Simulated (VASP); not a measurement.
# PbCl4 (P4/mmm) in VASP: further runs

One crystal, PbCl4, is run at these levels: PBE; tasks: single point, relaxation of cell and atoms.

All numbers are computed with VASP 6.6.1; they aren't measurements. Logs are shortened: lines on timing, memory, paths and dates and some standing lists are left out, and cuts for length are marked.

### Step 1. The cell of the first run

Symmetry: P4/mmm, No. 123, tetragonal system. Conventional cell: a = 4.555 Å, b = 4.555 Å, c = 7.586 Å, α = 90.00°, β = 90.00°, γ = 90.00°. Pb (site symmetry 4/mmm) is surrounded by 8 Cl at 2.91 Å. Cl (site symmetry 2mm) is surrounded by 2 Pb at 2.91 Å and 4 Cl at 3.22 Å.

The cell was built by a generator and needn't be a form met in nature.

### Step 2. Single point, PBE (ordered vacancies on the cation sites of fluorite (P4/mmm, No. 123))

Input file INCAR:

```
SYSTEM = PbCl4
ALGO = Fast
EDIFF = 1E-6
ENCUT = 520
GGA = PE
ISIF = 2
ISMEAR = 0
LASPH = .True.
LCHARG = .False.
LREAL = .False.
LWAVE = .False.
NBANDS = 29
NELM = 100
PREC = Accurate
SIGMA = 0.1
```

Input file KPOINTS:

```
k-points
0
Gamma
  4 4 4
  0 0 0
```

Input file POSCAR:

```
PbCl4
1.0
    4.5550537500      0.0000000000      0.0000000000
    0.0000000000      4.5550537500      0.0000000000
    0.0000000000      0.0000000000      7.5859611110
Pb Cl
1 4
Direct
    0.0000000000      0.0000000000      0.0000000000
    0.5000000000      0.0000000000      0.2396318205
    0.0000000000      0.5000000000      0.7603681795
    0.5000000000      0.0000000000      0.7603681795
    0.0000000000      0.5000000000      0.2396318205
```

Potentials or basis: VASP PAW PBE potentials, release 64 (Pb_d, Cl).

On the command line:

```bash
$ cat potpaw_PBE.64/Pb_d/POTCAR potpaw_PBE.64/Cl/POTCAR > POTCAR
$ mpirun -np 1 vasp_std > vasp.out
```

OUTCAR:

```text
SYSTEM = PbCl4
   EDIFF = 1E-6
   ENCUT = 520
   GGA = PE
   ISIF = 2
   ISMEAR = 0
   LASPH = .True.
   LREAL = .False.
   NELM = 100
   PREC = Accurate

 ion  position               nearest neighbor table
   1  0.000  0.000  0.000-   2 2.91   3 2.91   4 2.91   5 2.91   3 2.91   5 2.91   2 2.91   4 2.91

   2  0.500  0.000  0.240-   1 2.91   1 2.91
   3  0.000  0.500  0.760-   1 2.91   1 2.91
   4  0.500  0.000  0.760-   1 2.91   1 2.91
   5  0.000  0.500  0.240-   1 2.91   1 2.91

  LATTYP: Found a simple tetragonal cell.
 ALAT       =     4.5550537500
 C/A-ratio  =     1.6653944228

  Lattice vectors:

 A1 = (   4.5550537500,   0.0000000000,   0.0000000000)
 A2 = (   0.0000000000,   4.5550537500,   0.0000000000)
 A3 = (   0.0000000000,   0.0000000000,   7.5859611110)

Analysis of symmetry for initial positions (statically):
=====================================================================
 Subroutine PRICEL returns:
 Original cell was already a primitive cell.

 Routine SETGRP: Setting up the symmetry group for a
 simple tetragonal supercell.

 Subroutine GETGRP returns: Found 16 space group operations
 (whereof 16 operations were pure point group operations)
 out of a pool of 16 trial point group operations.

The static configuration has the point symmetry D_4h.

Analysis of symmetry for dynamics (positions and initial velocities):
=====================================================================
 Subroutine PRICEL returns:
 Original cell was already a primitive cell.

 Routine SETGRP: Setting up the symmetry group for a
 simple tetragonal supercell.

 Subroutine GETGRP returns: Found 16 space group operations
 (whereof 16 operations were pure point group operations)
 out of a pool of 16 trial point group operations.

The dynamic configuration has the point symmetry D_4h.

 Subroutine INISYM returns: Found 16 space group operations
 (whereof 16 operations are pure point group operations),
 and found     1 'primitive' translations

----------------------------------------------------------------------------------------

                                     Primitive cell

  volume of cell :     157.3974

  direct lattice vectors                    reciprocal lattice vectors
     4.555053750  0.000000000  0.000000000     0.219536378  0.000000000  0.000000000
     0.000000000  4.555053750  0.000000000     0.000000000  0.219536378  0.000000000
     0.000000000  0.000000000  7.585961111     0.000000000  0.000000000  0.131822453

  length of vectors
     4.555053750  4.555053750  7.585961111     0.219536378  0.219536378  0.131822453

  position of ions in fractional coordinates (direct lattice)
     0.000000000  0.000000000  0.000000000
     0.500000000  0.000000000  0.239631821
     0.000000000  0.500000000  0.760368179
     0.500000000  0.000000000  0.760368179
     0.000000000  0.500000000  0.239631821

  ion indices of the primitive-cell ions
   primitive index   ion index
                 1           1
                 2           2
                 3           3
                 4           4
                 5           5

----------------------------------------------------------------------------------------

 KPOINTS: k-points

Automatic generation of k-mesh.
 Grid dimensions read from file:
 generate k-points for:    4    4    4

 Generating k-lattice:

  Cartesian coordinates                     Fractional coordinates (reciprocal lattice)
     0.054884094  0.000000000  0.000000000     0.250000000  0.000000000  0.000000000
     0.000000000  0.054884094  0.000000000     0.000000000  0.250000000  0.000000000
     0.000000000  0.000000000  0.032955613     0.000000000  0.000000000  0.250000000

  Length of vectors
     0.054884094  0.054884094  0.032955613

  Shift w.r.t. Gamma in fractional coordinates (k-lattice)
     0.000000000  0.000000000  0.000000000

 Subroutine IBZKPT returns following result:
 ===========================================

 Found     18 irreducible k-points:

 Following reciprocal coordinates:
            Coordinates               Weight
  0.000000  0.000000  0.000000      1.000000
  0.250000  0.000000  0.000000      4.000000
  0.500000  0.000000  0.000000      2.000000
  0.250000  0.250000  0.000000      4.000000
  0.500000  0.250000  0.000000      4.000000
  0.500000  0.500000  0.000000      1.000000
[... 10 lines left out ...]
  0.500000  0.250000  0.500000      4.000000
  0.500000  0.500000  0.500000      1.000000
   k-points           NKPTS =     18   k-points in BZ     NKDIM =     18   number of bands    NBANDS=     29
   number of dos      NEDOS =    301   number of ions     NIONS =      5
   total plane-waves  NPLWV =  72576
   dimension x,y,z NGX =    36 NGY =   36 NGZ =   56
   dimension x,y,z NGXF=    72 NGYF=   72 NGZF=  112
   ions per type =               1   4
   NGX,Y,Z   is equivalent  to a cutoff of  13.14, 13.14, 12.27 a.u.
   NGXF,Y,Z  is equivalent  to a cutoff of  26.28, 26.28, 24.54 a.u.
 SYSTEM =  PbCl4
   PREC   = accura    normal or accurate (medium, high low for compatibility)
   ISTART =      0    job   : 0-new  1-cont  2-samecut
   ICHARG =      2    charge: 1-file 2-atom 10-const
   ISPIN  =      1    spin polarized calculation?
   LNONCOLLINEAR =      F non collinear calculations
   LSORBIT =      F    spin-orbit coupling
   LASPH  =      T    aspherical Exc in radial PAW
   ENCUT  =  520.0 eV  38.22 Ry    6.18 a.u.   8.47  8.47 14.10*2*pi/ulx,y,z
   NELM   =    100;   NELMIN=  2; NELMDL= -5     # of ELM steps
   EDIFF  = 0.1E-05   stopping-criterion for ELM
   LREAL  =      F    real-space projection
   EDIFFG = 0.1E-04   stopping-criterion for IOM
   NSW    =      0    number of steps for IOM
   IBRION =     -1    ionic relax: 0-MD 1-quasi-New 2-CG
   NFREE  =      0    steps in history (QN), initial steepest desc. (CG)
   ISIF   =      2    stress and relaxation
   ISYM   =      2    0-nonsym 1-usesym 2-fastsym
   POTIM  = 0.5000    time-step for ionic-motion
   TEBEG  =    0.0;   TEEND  =   0.0 temperature during run
   PSTRESS=    0.0 pullay stress
   NELECT =      42.0000    total number of electrons
   NUPDOWN=      -1.0000    fix difference up-down
   EMIN   =  10.00;   EMAX   =-10.00  energy-range for DOS
   EFERMI =   0.00;   METHOD = LEGACY
   ISMEAR =     0;   SIGMA  =   0.10  broadening in eV -4-tet -1-fermi 0-gaus
   EFERMI_NEDOS =   21; number of points for ismear=-14 and -15
   IALGO  =     68    algorithm
   IMIX   =      4    mixing-type and parameters
     AMIX     =   0.40;   BMIX     =  1.00
     AMIX_MAG =   1.60;   BMIX_MAG =  1.00
  volume/ion in A,a.u.               =      31.48       212.43
  Fermi-wavevector in a.u.,A,eV,Ry     =   1.053963  1.991701 15.113870  1.110838
  Thomas-Fermi vector in A             =   2.189105
   LORBIT       =      0    0 simple, 1 ext, 2 COOP (PROOUT), +10 PAW based schemes
   GGA     = PE    functional components
   LHFCALC =     F    Hartree Fock is set to
   AEXX    =    0.0000 exact exchange contribution
   IVDW    =     0    specifies the selected vdW correction
   LEPSILON=     F    determine dielectric tensor
   LRPA    =     F    only Hartree local field effects (RPA)
 non-spin polarized calculation
 RMM-DIIS sequential band-by-band and
 Gauss-broadening in eV      SIGMA  =   0.10
  energy-cutoff  :      520.00
  volume of cell :      157.40
 maximum number of plane-waves:      4266
 NGX is ok and might be reduce to    36
   NGX = 17   NGY = 17   NGZ = 29

 number of electron      42.0000010 magnetization

 Free energy of the ion-electron system (eV)
  ---------------------------------------------------
  ext. energy  EPLUGINS =         0.00000000
  ---------------------------------------------------
  free energy    TOTEN  =       -12.58909567 eV

  energy without entropy =      -12.53843832  energy(sigma->0) =      -12.56376700

 E-fermi :  -0.1901     XC(G=0):  -7.7857

 val. band max:       -0.2004451207   @ k =   0.2500   0.2500   0.0000
 cond. band min:      -0.1900003504   @ k =   0.5000   0.5000   0.2500
 fundamental gap:      0.0104447703
 Fermi energy:        -0.1900931794

 k-point     1 :       0.0000    0.0000    0.0000
  band No.  band energies     occupation
      1     -15.7500      2.00000
      2     -15.6485      2.00000
      3     -15.6485      2.00000
      4     -15.6303      2.00000
      5     -15.6273      2.00000
      6     -14.2932      2.00000
[... 21 lines left out ...]
     28       9.2742      0.00000
     29       9.5718      0.00000

 k-point     2 :       0.2500    0.0000    0.0000
  band No.  band energies     occupation
      1     -15.7263      2.00000
      2     -15.7062      2.00000
      3     -15.6480      2.00000
      4     -15.6331      2.00000
      5     -15.6241      2.00000
      6     -14.1151      2.00000
[... 21 lines left out ...]
     28       9.7117      0.00000
     29      10.1764      0.00000

 k-point     3 :       0.5000    0.0000    0.0000
  band No.  band energies     occupation
      1     -15.7583      2.00000
      2     -15.7037      2.00000
      3     -15.6474      2.00000
      4     -15.6360      2.00000
      5     -15.6208      2.00000
      6     -13.6716      2.00000
[... 21 lines left out ...]
     28       9.4056      0.00000
     29       9.7380      0.00000

 k-point     4 :       0.2500    0.2500    0.0000
  band No.  band energies     occupation
      1     -15.7089      2.00000
      2     -15.7007      2.00000
      3     -15.6977      2.00000
      4     -15.6361      2.00000
      5     -15.6210      2.00000
      6     -13.9755      2.00000
[... 405 lines left out ...]
     28       9.1640      0.00000
     29       9.8515      0.00000

 k-point    17 :       0.5000    0.2500    0.5000
  band No.  band energies     occupation
      1     -15.7578      2.00000
      2     -15.7039      2.00000
      3     -15.6697      2.00000
      4     -15.6391      2.00000
      5     -15.6179      2.00000
      6     -13.6072      2.00000
[... 21 lines left out ...]
     28       9.0957      0.00000
     29      10.5175      0.00000

 k-point    18 :       0.5000    0.5000    0.5000
  band No.  band energies     occupation
      1     -15.7562      2.00000
      2     -15.7562      2.00000
      3     -15.6423      2.00000
      4     -15.6359      2.00000
      5     -15.6149      2.00000
      6     -13.5703      2.00000
[... 21 lines left out ...]
     28       9.4414      0.00000
     29      10.6260      0.00000

------------------------ aborting loop because EDIFF is reached ----------------------------------------

  FORCE on cell =-STRESS in cart. coord.  units (eV):
  Direction    XX          YY          ZZ          XY          YZ          ZX
  --------------------------------------------------------------------------------------
  -------------------------------------------------------------------------------------
  Total       -0.0932187     -0.0932187      0.1604510      0.0000000      0.0000000      0.0000000
  in kB       -0.9488901     -0.9488901      1.6332607      0.0000000      0.0000000      0.0000000
  external PRESSURE =      -0.0881732 kB  Pullay stress =       0.0000000 kB

 VOLUME and BASIS-vectors are now :
 -----------------------------------------------------------------------------
  energy-cutoff  :      520.00
  volume of cell :      157.40
      direct lattice vectors                 reciprocal lattice vectors
     4.555053750  0.000000000  0.000000000     0.219536378  0.000000000  0.000000000
     0.000000000  4.555053750  0.000000000     0.000000000  0.219536378  0.000000000
     0.000000000  0.000000000  7.585961111     0.000000000  0.000000000  0.131822453

 POSITION                                       TOTAL-FORCE (eV/Angst)
 -----------------------------------------------------------------------------------
      0.00000      0.00000      0.00000         0.000000     -0.000000      0.000000
      2.27753      0.00000      1.81784         0.000000     -0.000000      0.005946
      0.00000      2.27753      5.76812         0.000000      0.000000     -0.005946
      2.27753      0.00000      5.76812        -0.000000     -0.000000     -0.005946
      0.00000      2.27753      1.81784        -0.000000      0.000000      0.005946
 -----------------------------------------------------------------------------------
    total drift:                                0.000000      0.000000      0.000000

  FREE ENERGIE OF THE ION-ELECTRON SYSTEM (eV)
  ---------------------------------------------------
  free  energy   TOTEN  =       -12.5890956722 eV

  energy  without entropy=      -12.5384383210  energy(sigma->0) =      -12.56376700
```

It took 30 s on 1 thread of Intel Xeon 6975P-C (Granite Rapids), shared host; peak memory 0.28 GiB.

What came out:

```yaml
Free_energy: -12.5891 eV
Pressure: 0.0 GPa
Largest_force: 0.006 eV/Å
Band_gap_on_the_k_mesh: none (metal or under the smearing width)
```

Forces on the atoms (eV/Å):
```
Pb   0.000  0.000  0.000
Cl   0.000  0.000  0.006
Cl   0.000  0.000 -0.006
Cl   0.000  0.000 -0.006
Cl   0.000  0.000  0.006
```

Caveat: this functional lacks dispersion, which binds the layers, so the pressure and a relaxed spacing across them are unreliable. The run has no spin-orbit coupling, so splittings on Pb are missing.

[end of part 1 of 2]
